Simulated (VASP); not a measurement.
Calculation: PBE GGA, VASP's PBE PAW potentials (set 64) (plane waves; VASP).

Input for VASP

### POSCAR
```
C32GeSi31
1
    8.7583314355     0.0000000000     0.0000000000
    0.0000000000     8.7583314355    -0.0000000000
   -0.0000000000    -0.0000000000     8.7583314355
Si C Ge
31 32 1
Direct
  0.5000000000   0.0000000000   0.0000000000
  0.7500000000   0.2500000000   0.0000000000
  0.7500000000   0.0000000000   0.2500000000
  0.0000000000   0.0000000000   0.0000000000
  0.2500000000   0.2500000000   0.0000000000
  0.5000000000   0.5000000000   0.0000000000
  0.7500000000   0.7500000000   0.0000000000
  0.2500000000   0.0000000000   0.2500000000
  0.4972140000   0.2450620000   0.2548990000
  0.7487510000   0.4986100000   0.2517380000
  0.5000000000   0.0000000000   0.5000000000
  0.7530920000   0.2478430000   0.5054840000
  0.7500000000   0.0000000000   0.7500000000
  0.0000000000   0.5000000000   0.0000000000
  0.2500000000   0.7500000000   0.0000000000
  0.0000000000   0.2500000000   0.2500000000
  0.2464360000   0.5025720000   0.2513470000
  0.5009670000   0.7511950000   0.2477850000
  0.0000000000   0.0000000000   0.5000000000
  0.2545540000   0.2490840000   0.5005970000
  0.7447520000   0.7480670000   0.4992490000
  0.2500000000   0.0000000000   0.7500000000
  0.5021120000   0.2451930000   0.7500710000
  0.7464540000   0.5041320000   0.7494630000
  0.0000000000   0.7500000000   0.2500000000
  0.0000000000   0.5000000000   0.5000000000
  0.2521130000   0.7545600000   0.4980220000
  0.0000000000   0.2500000000   0.7500000000
  0.2551530000   0.4964200000   0.7552300000
  0.5040860000   0.7488860000   0.7549700000
  0.0000000000   0.7500000000   0.7500000000
  0.6250000000   0.1250000000   0.1250000000
  0.8750000000   0.3750000000   0.1250000000
  0.8750000000   0.1250000000   0.3750000000
  0.1250000000   0.1250000000   0.1250000000
  0.3750000000   0.3750000000   0.1250000000
  0.6250000000   0.6250000000   0.1250000000
  0.8750000000   0.8750000000   0.1250000000
  0.3750000000   0.1250000000   0.3750000000
  0.6255350000   0.3803590000   0.3795560000
  0.8750000000   0.6250000000   0.3750000000
  0.6250000000   0.1250000000   0.6250000000
  0.8750000000   0.3750000000   0.6250000000
  0.8750000000   0.1250000000   0.8750000000
  0.1250000000   0.6250000000   0.1250000000
  0.3750000000   0.8750000000   0.1250000000
  0.1250000000   0.3750000000   0.3750000000
  0.3762130000   0.6271890000   0.3754630000
  0.6250000000   0.8750000000   0.3750000000
  0.1250000000   0.1250000000   0.6250000000
  0.3763920000   0.3803710000   0.6268990000
  0.6222710000   0.6203040000   0.6269940000
  0.8750000000   0.8750000000   0.6250000000
  0.3750000000   0.1250000000   0.8750000000
  0.6250000000   0.3750000000   0.8750000000
  0.8750000000   0.6250000000   0.8750000000
  0.1250000000   0.8750000000   0.3750000000
  0.1250000000   0.6250000000   0.6250000000
  0.3750000000   0.8750000000   0.6250000000
  0.1250000000   0.3750000000   0.8750000000
  0.3750000000   0.6250000000   0.8750000000
  0.6250000000   0.8750000000   0.8750000000
  0.1250000000   0.8750000000   0.8750000000
  0.4993910000   0.4968400000   0.5044230000
```

### INCAR
```
NELM  =  100
PREC  =  Normal
SIGMA  =  0.05   ! width (eV)
NSW  =  60   ! most ionic steps
GGA  =  PE   ! PBE
LASPH  =  .TRUE.   ! aspherical one-centre terms
ISYM  =  0
NELECT  =  254.0
SYSTEM  =  C32GeSi31
ENCUT  =  400
ISMEAR  =  0
IBRION  =  2   ! conjugate gradients
LREAL  =  Auto
LWAVE  =  .FALSE.
ALGO  =  Fast   ! Davidson, then RMM-DIIS
EDIFF  =  1E-5   ! SCF stop (eV)
LMAXMIX  =  4   ! l cut-off of mixed one-centre charges
ISIF  =  2
EDIFFG  =  -0.03   ! ionic stop
LCHARG  =  .FALSE.
NELMIN  =  4
```

**KPOINTS**
```
Automatic mesh
0
Gamma
1 1 1
0 0 0
```

POTCAR, in this order: Si C Ge (PBE.64 set). Program: vasp_gam.

The run wrote:

### OUTCAR
```
 ion  position               nearest neighbor table
   1  0.500  0.000  0.000-  32 1.90  46 1.90  54 1.90  62 1.90  23 3.07  30 3.07  18 3.08   2 3.10
                            22 3.10   3 3.10   5 3.10   7 3.10   8 3.10  13 3.10  15 3.10   9 3.10
   2  0.750  0.250  0.000-  32 1.90  33 1.90  44 1.90  55 1.90  23 3.08  14 3.10  16 3.10   1 3.10
                            28 3.10   3 3.10   4 3.10   6 3.10  13 3.10  10 3.10  24 3.13   9 3.14
   3  0.750  0.000  0.250-  32 1.90  34 1.90  38 1.90  49 1.90  18 3.08   9 3.08  16 3.10   2 3.10
                            19 3.10  25 3.10   4 3.10   7 3.10   1 3.10  11 3.10  21 3.10  12 3.12
   4  0.000  0.000  0.000-  35 1.90  38 1.90  44 1.90  63 1.90   8 3.10  13 3.10  15 3.10  16 3.10
                            22 3.10  25 3.10  28 3.10  31 3.10   2 3.10   3 3.10   5 3.10   7 3.10
   5  0.250  0.250  0.000-  35 1.90  36 1.90  54 1.90  60 1.90  29 3.04  16 3.10  22 3.10  28 3.10
                             1 3.10   4 3.10   6 3.10   8 3.10  14 3.10  23 3.11   9 3.11  17 3.12
   6  0.500  0.500  0.000-  36 1.90  37 1.90  55 1.90  61 1.90  29 3.03  30 3.06  24 3.08  18 3.09
                             2 3.10   5 3.10   7 3.10  15 3.10  10 3.10  23 3.13  17 3.13
   7  0.750  0.750  0.000-  37 1.90  38 1.90  56 1.90  62 1.90  30 3.04  24 3.07  18 3.08   3 3.10
                            25 3.10   4 3.10  31 3.10   6 3.10  13 3.10  14 3.10   1 3.10  10 3.12
   8  0.250  0.000  0.250-  35 1.90  39 1.90  46 1.90  57 1.90   9 3.05  27 3.06  20 3.09  18 3.10
                            19 3.10   5 3.10  25 3.10   1 3.10  11 3.10  15 3.10  16 3.10   4 3.10
   9  0.497  0.245  0.255-  39 1.83  32 1.91  36 1.93  40 1.96  20 3.02  11 3.04   8 3.05   3 3.08
                             1 3.10   5 3.11  10 3.13  12 3.14   2 3.14  17 3.15
  10  0.749  0.499  0.252-  40 1.87  41 1.90  33 1.90  37 1.91  21 3.08  26 3.09  16 3.10   2 3.10
                            18 3.10   6 3.10  25 3.11  14 3.12   7 3.12  12 3.12   9 3.13
  11  0.500  0.000  0.500-  39 1.90  42 1.90  49 1.90  59 1.90   9 3.04  27 3.06  20 3.06  23 3.07
                            21 3.08   3 3.10  22 3.10  13 3.10   8 3.10  12 3.10  18 3.10  30 3.13
  12  0.753  0.248  0.505-  43 1.86  42 1.87  34 1.90  40 1.95  28 3.04  13 3.05  19 3.06  23 3.07
                            26 3.09  24 3.10  11 3.10  16 3.11   3 3.12  10 3.12   9 3.14
  13  0.750  0.000  0.750-  42 1.90  44 1.90  53 1.90  62 1.90  12 3.05  23 3.05  30 3.08   2 3.10
                            28 3.10   4 3.10  31 3.10   7 3.10  11 3.10   1 3.10  19 3.10  21 3.11
  14  0.000  0.500  0.000-  33 1.90  45 1.90  56 1.90  60 1.90  17 3.08   2 3.10  25 3.10  28 3.10
                            31 3.10   5 3.10   7 3.10  15 3.10  16 3.10  29 3.10  10 3.12  24 3.12
  15  0.250  0.750  0.000-  45 1.90  46 1.90  61 1.90  63 1.90  29 3.09  18 3.09  17 3.09  30 3.09
                            25 3.10   6 3.10   8 3.10  31 3.10  14 3.10   1 3.10   4 3.10  22 3.10
  16  0.000  0.250  0.250-  33 1.90  34 1.90  35 1.90  47 1.90  17 3.09  10 3.10  14 3.10   3 3.10
                            19 3.10  26 3.10   4 3.10   5 3.10   8 3.10   2 3.10  12 3.11  20 3.13
  17  0.246  0.503  0.251-  45 1.87  47 1.88  48 1.91  36 1.93  25 3.06  26 3.07  14 3.08  27 3.09
                            15 3.09  16 3.09  20 3.11  18 3.12   5 3.12   6 3.13   9 3.15
  18  0.501  0.751  0.248-  46 1.88  37 1.89  49 1.90  48 1.90  21 3.07   1 3.08   7 3.08   3 3.08
                            15 3.09   6 3.09  27 3.09   8 3.10  10 3.10  11 3.10  17 3.12
  19  0.000  0.000  0.500-  34 1.90  50 1.90  53 1.90  57 1.90  12 3.06  27 3.08  25 3.10   8 3.10
                            28 3.10  31 3.10   3 3.10  13 3.10  16 3.10  22 3.10  20 3.12  21 3.14
  20  0.255  0.249  0.501-  39 1.87  50 1.91  51 1.92  47 1.93   9 3.02  11 3.06  23 3.08  22 3.09
...
```

### OSZICAR
```
...
RMM:  11    -0.490566860374E+03   -0.55656E-02   -0.36510E-02   343   0.365E-01    0.160E-01
RMM:  12    -0.490567563457E+03   -0.70308E-03   -0.43018E-03   320   0.157E-01    0.287E-02
RMM:  13    -0.490567690503E+03   -0.12705E-03   -0.14621E-03   327   0.736E-02    0.484E-02
RMM:  14    -0.490567701314E+03   -0.10811E-04   -0.27483E-04   320   0.358E-02    0.143E-02
RMM:  15    -0.490567700515E+03    0.79877E-06   -0.45676E-05   229   0.144E-02
   1 F= -.49056770E+03 E0= -.49053423E+03  d E =-.490568E+03
       N       E                     dE             d eps       ncg     rms          rms(c)
DAV:   1    -0.491063347066E+03   -0.49565E+00   -0.23131E+02   336   0.391E+01    0.508E+00
RMM:   2    -0.491233828261E+03   -0.17048E+00   -0.52629E+00   320   0.564E+00    0.193E+00
RMM:   3    -0.491173205382E+03    0.60623E-01   -0.81969E-01   320   0.214E+00    0.128E+00
RMM:   4    -0.491168641207E+03    0.45642E-02   -0.19903E-01   323   0.947E-01    0.593E-01
RMM:   5    -0.491171059481E+03   -0.24183E-02   -0.33927E-02   343   0.409E-01    0.205E-01
RMM:   6    -0.491171577284E+03   -0.51780E-03   -0.61310E-03   338   0.177E-01    0.553E-02
RMM:   7    -0.491171658189E+03   -0.80905E-04   -0.11143E-03   337   0.784E-02    0.301E-02
RMM:   8    -0.491171679979E+03   -0.21789E-04   -0.24908E-04   335   0.371E-02    0.973E-03
RMM:   9    -0.491171683821E+03   -0.38428E-05   -0.69373E-05   268   0.188E-02
   2 F= -.49117168E+03 E0= -.49113792E+03  d E =-.603983E+00
       N       E                     dE             d eps       ncg     rms          rms(c)
DAV:   1    -0.491450578745E+03   -0.27890E+00   -0.33534E+01   336   0.148E+01    0.149E+00
RMM:   2    -0.491464870117E+03   -0.14291E-01   -0.63509E-01   320   0.194E+00    0.718E-01
RMM:   3    -0.491455096674E+03    0.97734E-02   -0.11377E-01   320   0.763E-01    0.311E-01
RMM:   4    -0.491456030937E+03   -0.93426E-03   -0.23235E-02   323   0.333E-01    0.152E-01
RMM:   5    -0.491456251136E+03   -0.22020E-03   -0.36939E-03   331   0.140E-01    0.451E-02
RMM:   6    -0.491456339481E+03   -0.88346E-04   -0.90944E-04   336   0.625E-02    0.208E-02
RMM:   7    -0.491456349646E+03   -0.10164E-04   -0.14812E-04   334   0.273E-02    0.980E-03
RMM:   8    -0.491456352081E+03   -0.24353E-05   -0.33313E-05   221   0.129E-02
   3 F= -.49145635E+03 E0= -.49142274E+03  d E =-.888652E+00
       N       E                     dE             d eps       ncg     rms          rms(c)
DAV:   1    -0.491526964290E+03   -0.70615E-01   -0.10472E+01   336   0.858E+00    0.883E-01
RMM:   2    -0.491535787253E+03   -0.88230E-02   -0.24659E-01   320   0.124E+00    0.458E-01
RMM:   3    -0.491532621711E+03    0.31655E-02   -0.43640E-02   320   0.478E-01    0.206E-01
RMM:   4    -0.491533113185E+03   -0.49147E-03   -0.10646E-02   325   0.214E-01    0.971E-02
RMM:   5    -0.491533197133E+03   -0.83948E-04   -0.16579E-03   331   0.924E-02    0.379E-02
RMM:   6    -0.491533228520E+03   -0.31388E-04   -0.33995E-04   331   0.416E-02    0.141E-02
RMM:   7    -0.491533233477E+03   -0.49565E-05   -0.63969E-05   274   0.179E-02
   4 F= -.49153323E+03 E0= -.49150044E+03  d E =-.768814E-01
       N       E                     dE             d eps       ncg     rms          rms(c)
DAV:   1    -0.491536642893E+03   -0.34144E-02   -0.32382E-01   368   0.150E+00    0.156E-01
RMM:   2    -0.491536916415E+03   -0.27352E-03   -0.75383E-03   320   0.216E-01    0.803E-02
RMM:   3    -0.491536820941E+03    0.95474E-04   -0.13049E-03   320   0.827E-02    0.359E-02
RMM:   4    -0.491536835174E+03   -0.14233E-04   -0.32871E-04   324   0.373E-02    0.159E-02
RMM:   5    -0.491536837727E+03   -0.25533E-05   -0.48418E-05   243   0.159E-02
   5 F= -.49153684E+03 E0= -.49150386E+03  d E =-.804856E-01
       N       E                     dE             d eps       ncg     rms          rms(c)
DAV:   1    -0.491552931928E+03   -0.16097E-01   -0.27012E+00   344   0.439E+00    0.449E-01
RMM:   2    -0.491553260597E+03   -0.32867E-03   -0.43890E-02   320   0.526E-01    0.193E-01
RMM:   3    -0.491552526027E+03    0.73457E-03   -0.84871E-03   320   0.210E-01    0.763E-02
RMM:   4    -0.491552607694E+03   -0.81667E-04   -0.17367E-03   325   0.884E-02    0.362E-02
RMM:   5    -0.491552626080E+03   -0.18385E-04   -0.31050E-04   337   0.382E-02    0.146E-02
RMM:   6    -0.491552630601E+03   -0.45209E-05   -0.53647E-05   250   0.165E-02
   6 F= -.49155263E+03 E0= -.49152073E+03  d E =-.157929E-01
       N       E                     dE             d eps       ncg     rms          rms(c)
DAV:   1    -0.491552631390E+03   -0.53107E-05   -0.12088E-05   248   0.883E-03    0.285E-03
RMM:   2    -0.491552631649E+03   -0.25826E-06   -0.31947E-06   187   0.430E-03    0.177E-03
RMM:   3    -0.491552631683E+03   -0.34499E-07   -0.54013E-07   104   0.203E-03    0.707E-04
RMM:   4    -0.491552631668E+03    0.14974E-07   -0.96465E-09    51   0.149E-03
   7 F= -.49155263E+03 E0= -.49152073E+03  d E =-.157939E-01
       N       E                     dE             d eps       ncg     rms          rms(c)
DAV:   1    -0.491556426751E+03   -0.37951E-02   -0.45452E-01   352   0.180E+00    0.213E-01
RMM:   2    -0.491556707825E+03   -0.28107E-03   -0.95146E-03   320   0.245E-01    0.962E-02
RMM:   3    -0.491556604874E+03    0.10295E-03   -0.16676E-03   322   0.949E-02    0.408E-02
RMM:   4    -0.491556621203E+03   -0.16329E-04   -0.41449E-04   330   0.419E-02    0.184E-02
RMM:   5    -0.491556626298E+03   -0.50943E-05   -0.65503E-05   269   0.175E-02
   8 F= -.49155663E+03 E0= -.49152606E+03  d E =-.399463E-02
       N       E                     dE             d eps       ncg     rms          rms(c)
DAV:   1    -0.491556715155E+03   -0.93952E-04   -0.12481E-02   384   0.298E-01    0.353E-02
RMM:   2    -0.491556724737E+03   -0.95826E-05   -0.27480E-04   320   0.417E-02    0.159E-02
RMM:   3    -0.491556723159E+03    0.15788E-05   -0.52184E-05   266   0.165E-02    0.697E-03
RMM:   4    -0.491556723604E+03   -0.44557E-06   -0.99573E-06   189   0.707E-03
   9 F= -.49155672E+03 E0= -.49152639E+03  d E =-.409194E-02
       N       E                     dE             d eps       ncg     rms          rms(c)
DAV:   1    -0.491558433648E+03   -0.17105E-02   -0.19746E-01   320   0.119E+00    0.151E-01
RMM:   2    -0.491558349112E+03    0.84535E-04   -0.29680E-03   320   0.137E-01    0.648E-02
RMM:   3    -0.491558303689E+03    0.45423E-04   -0.69143E-04   322   0.587E-02    0.206E-02
RMM:   4    -0.491558316468E+03   -0.12779E-04   -0.15001E-04   342   0.246E-02    0.120E-02
RMM:   5    -0.491558317717E+03   -0.12489E-05   -0.18365E-05   195   0.104E-02
  10 F= -.49155832E+03 E0= -.49152958E+03  d E =-.159411E-02
       N       E                     dE             d eps       ncg     rms          rms(c)
DAV:   1    -0.491558529100E+03   -0.21263E-03   -0.43218E-02   344   0.556E-01    0.700E-02
RMM:   2    -0.491558515407E+03    0.13693E-04   -0.66700E-04   320   0.647E-02    0.303E-02
RMM:   3    -0.491558506720E+03    0.86872E-05   -0.15590E-04   323   0.278E-02    0.998E-03
RMM:   4    -0.491558509383E+03   -0.26632E-05   -0.31256E-05   216   0.117E-02
  11 F= -.49155851E+03 E0= -.49153055E+03  d E =-.178578E-02
       N       E                     dE             d eps       ncg     rms          rms(c)
DAV:   1    -0.491559383116E+03   -0.87640E-03   -0.13187E-01   336   0.972E-01    0.136E-01
RMM:   2    -0.491559285550E+03    0.97566E-04   -0.19174E-03   320   0.111E-01    0.605E-02
RMM:   3    -0.491559237547E+03    0.48002E-04   -0.47380E-04   322   0.484E-02    0.143E-02
RMM:   4    -0.491559247623E+03   -0.10076E-04   -0.10970E-04   327   0.203E-02    0.971E-03
RMM:   5    -0.491559248504E+03   -0.88074E-06   -0.11599E-05   193   0.825E-03
  12 F= -.49155925E+03 E0= -.49153337E+03  d E =-.739121E-03
```

OUTCAR:
```
------------------------ aborting loop because EDIFF is reached ----------------------------------------
  FORCE on cell =-STRESS in cart. coord.  units (eV):
  Direction    XX          YY          ZZ          XY          YZ          ZX
  --------------------------------------------------------------------------------------
  Total      -20.7870564    -20.7791665    -20.8224174      3.5013816      3.7984092     -3.9701421
  in kB      -49.5723434    -49.5535278    -49.6566711      8.3499890      9.0583314     -9.4678747
  external PRESSURE =     -49.5941807 kB  Pullay stress =       0.0000000 kB
  volume of cell :      671.84
      direct lattice vectors                 reciprocal lattice vectors
     8.758331436  0.000000000  0.000000000     0.114176999  0.000000000  0.000000000
     0.000000000  8.758331436  0.000000000     0.000000000  0.114176999  0.000000000
     0.000000000  0.000000000  8.758331436     0.000000000  0.000000000  0.114176999
  FREE ENERGIE OF THE ION-ELECTRON SYSTEM (eV)
  ---------------------------------------------------
  free  energy   TOTEN  =      -491.5592485039 eV

  energy  without entropy=     -491.5074959256  energy(sigma->0) =     -491.53337221

 reached required accuracy - stopping structural energy minimisation
```
(Selected blocks of OUTCAR.)

### CONTCAR
```
C32GeSi31
   1.00000000000000
     8.7583314355000006    0.0000000000000000    0.0000000000000000
     0.0000000000000000    8.7583314355000006    0.0000000000000000
     0.0000000000000000    0.0000000000000000    8.7583314355000006
  Si              C               Ge
    31    32     1
Direct
     0.5005484285906405    0.9995978372085016    0.0007687536371018
     0.7506505937014828    0.2493479512507125    0.0006371019907290
     0.7506676264747527    0.9993942651711683    0.2505795874185691
     0.0004617056262102    0.9996579931282437    0.0008123815294092
     0.2502338011151175    0.2494036649899250    0.0010900748031088
     0.5004628749800344    0.4995880720339301    0.0008260645727649
     0.7506769615170604    0.7497519231906409    0.0010451161173151
     0.2502303032626221    0.9997989558514941    0.2506160743663880
     0.5007180590126589    0.2480444418941698    0.2495293555642777
     0.7520040195595108    0.4991799883673357    0.2494577084495746
     0.5004656162844715    0.9995907721940308    0.5007917902040211
     0.7519196986440403    0.2481807244484594    0.5007730841819955
     0.7507144627105421    0.9996643410730318    0.7510098641693422
     0.0003996659843985    0.4994714688861849    0.0007670032483769
     0.2501344889079959    0.7497431670518282    0.0005727429421441
     0.0006819772442884    0.2494394038573968    0.2505593194365676
     0.2489799160908985    0.4997319877991255    0.2494083182262939
     0.5002859101505751    0.7509867955067926    0.2493350169555053
     0.0003962586759733    0.9996596408406475    0.5008469614151235
     0.2489218067011539    0.2480437270688960    0.5011350321007678
     0.7519002145270858    0.7509494921980462    0.5011053186561987
     0.2502062907506610    0.9993961125702183    0.7509474572955189
     0.5003681558073941    0.2481256920559450    0.7521918345130140
     0.7518766790393628    0.4996661021206536    0.7522551363245099
     0.0001551320458131    0.7497963712318370    0.2506535388010889
     0.0004657539208348    0.4996333900148326    0.5007886509823632
     0.2490842925482094    0.7510166397368909    0.5006108458571699
     0.0002743540674308    0.2494072620347936    0.7510762893608233
     0.2490661755199260    0.4991791499757417    0.7523394444644866
     0.5007405712239433    0.7509876780835706    0.7524178207179738
     0.0006801502289140    0.7497393234266898    0.7508748088125898
     0.6249952408715473    0.1245795414706548    0.1244814020997981
     0.8755151690372013    0.3749973398278739    0.1244030678019131
     0.8753596358651250    0.1248027398558815    0.3747295078721373
     0.1246954426700317    0.1252607132214094    0.1251600713244533
     0.3747177800311839    0.3752422514199745    0.1253315794822396
     0.6248966624457416    0.6252889381296552    0.1253144497991235
     0.8748566035757673    0.8754338457321352    0.1251397344746687
     0.3745395649969180    0.1253461225585287    0.3751719412454236
     0.6298943872310879    0.3701374760302432    0.3700574696072390
     0.8746222605723576    0.6254102019137813    0.3751245248187247
     0.6249150035592391    0.1253120514282860    0.6253010285752931
     0.8747418951419268    0.3752842206161073    0.6253342239095721
     0.8747466186453321    0.1253049698776934    0.8752220306101950
     0.1238765196861868    0.6256978182929781    0.1244329574575454
     0.3743090738338102    0.8760756243410583    0.1243473774100942
     0.1247587681242177    0.3752348143331777    0.3751657709211085
     0.3691982738206269    0.6308896911142275    0.3695426629080730
     0.6248164883896553    0.8752927132546330    0.3750866440774608
     0.1239194912743956    0.1245975065785983    0.6254970043599706
     0.3695035055729571    0.3700905223396064    0.6302879899163307
     0.6298541538059594    0.6305619326633402    0.6304131720744052
     0.8755061360146910    0.8759888916333687    0.6253603144303584
     0.3743318645936513    0.1247540415106164    0.8757736366682374
     0.6248215422759354    0.3751966300320866    0.8751574158854381
     0.8753288578219447    0.6256877047021792    0.8757358802370283
     0.1239471186160017    0.8761071809126407    0.3748107670693495
     0.1249601652085514    0.6252855666297783    0.6252691350463038
     0.3747771812697098    0.8752793578204027    0.6253114775323269
     0.1240271649447217    0.3750020937290787    0.8760213272015746
     0.3746002408628398    0.6253815148953801    0.8752232061280705
     0.6250652244782987    0.8760019103352747    0.8760106588343063
     0.1245927703025302    0.8754273161352577    0.8752396498030999
     0.5004232495458568    0.4995594214023525    0.5009094233030390
```

At this cut-off the stress carries a Pulay error, which pulls relaxed volumes low. The cell is charged, with a uniform compensating background. The supercell is sampled at Γ alone, which is coarse: total energies, pressure and levels can be off, energies of defects by several tenths of an eV.

The cell is a supercell with a defect, built from SiC (zinc blende): Ge_Si, charge +2. Ge has as many valence electrons as the Si it replaces, and the two holes sit in three close levels at the top of the valence band, part-filled by the smearing, not in a deep level of the defect. The energy holds no correction for the charge's periodic images. The run is not spin-polarised, so no state with unpaired spins was tried.
